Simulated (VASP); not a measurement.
LaAlO$_{3}$ (cubic perovskite): the bulk modulus from VASP (plane waves, PAW) at several levels of theory. Static lattice, third-order Birch-Murnaghan fit over five volumes.

| level | bulk modulus (GPa) |
|---|---|
| LDA | 224 |
| PBE | 192 |
| PBEsol | 208 |
| SCAN | 214 |
| r2SCAN | 213 |

The cell of the LDA run:

AlLaO₃ is taken in the cubic space group Pm-3m (No. 221), the cubic perovskite structure, Pearson symbol cP5. Cell: a = b = c = 3.742 Å, α = β = γ = 90.00°. La on 1a is coordinated by 12 O at 2.646 Å (cuboctahedral). Al on 1b has 6 O at 1.871 Å (octahedral). O on 3c is surrounded by 2 Al at 1.871 Å and 4 La at 2.646 Å (octahedral). (Neighbours: up to the widest gap in distance over summed covalent radii, below 1.35, at either atom; cation-cation and far metal-metal contacts left out.)

Only levels that ran to the end are used. Left out are those held back, those with too coarse a band path, GW runs whose mesh misses a band edge, hybrids' fits of cells that aren't cubic and levels without matching references; a question may draw on a part of the rest.

The compound is LaAlO3 in the cubic perovskite structure, the ideal cubic form; the compound distorts at low or room temperature.
